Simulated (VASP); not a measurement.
Input:

```yaml
crystal:
  lattice:
    - [-3.07035, 3.07035, 5.94420]
    - [3.07035, -3.07035, 5.94420]
    - [3.07035, 3.07035, -5.94420]
  atoms:
    - { symbol: Ag, position: [0.75000, 0.25000, 0.50000] }
    - { symbol: Ag, position: [0.00000, 0.00000, 0.00000] }
    - { symbol: In, position: [0.25000, 0.75000, 0.50000] }
    - { symbol: In, position: [0.50000, 0.50000, 0.00000] }
    - { symbol: Se, position: [0.13120, 0.12500, 0.50620] }
    - { symbol: Se, position: [0.61880, 0.62500, 0.49380] }
    - { symbol: Se, position: [0.37500, 0.86880, 0.99380] }
    - { symbol: Se, position: [0.87500, 0.38120, 0.00620] }
```

Calculation: r2SCAN meta-GGA, VASP's PBE PAW potentials (set 64) (plane waves; VASP). Run with 400 eV cut-off, 6×6×6 Γ-centred mesh, tetrahedra with Blöchl corrections, potentials Ag In_d Se.

Unless said otherwise, spin-orbit coupling is left out, though it shifts the bands of the heavy elements here.

Task: Give the energies of bands 27 to 40 at the high-symmetry points, in eV from the valence-band maximum.

Result: 
```tsv
band	Γ	X	P	N	M	S	R
27	-3.11	-2.96	-3.04	-2.96	-2.91	-2.99	-2.94
28	-3.05	-2.96	-3.04	-2.75	-2.91	-2.69	-2.94
29	-2.88	-2.33	-2.13	-2.69	-2.73	-2.46	-2.37
30	-2.33	-2.33	-2.13	-2.41	-2.73	-2.30	-2.37
31	-1.95	-1.34	-1.41	-1.97	-1.50	-2.23	-1.52
32	-1.84	-1.34	-1.41	-1.63	-1.50	-1.84	-1.52
33	-1.84	-0.86	-0.85	-1.51	-1.24	-1.55	-0.89
34	-0.16	-0.86	-0.85	-1.22	-1.24	-1.31	-0.89
35	-0.16	-0.49	-0.67	-1.07	-0.89	-0.73	-0.64
36	0.00	-0.49	-0.67	-0.47	-0.89	-0.48	-0.64
37	0.37	1.81	2.09	2.41	2.62	2.54	2.00
38	2.81	1.81	2.09	3.03	2.62	2.79	2.00
39	3.15	3.83	3.52	3.72	2.85	3.18	4.13
40	4.75	3.83	3.52	4.60	2.85	4.10	4.13
```

The gap is direct, 0.37 eV, from the valence maximum at Γ to the conduction minimum at Γ.

The structure was generated: InAgSe2 was put into the chalcopyrite type (I-42d), which need not be its known phase. It was relaxed first.
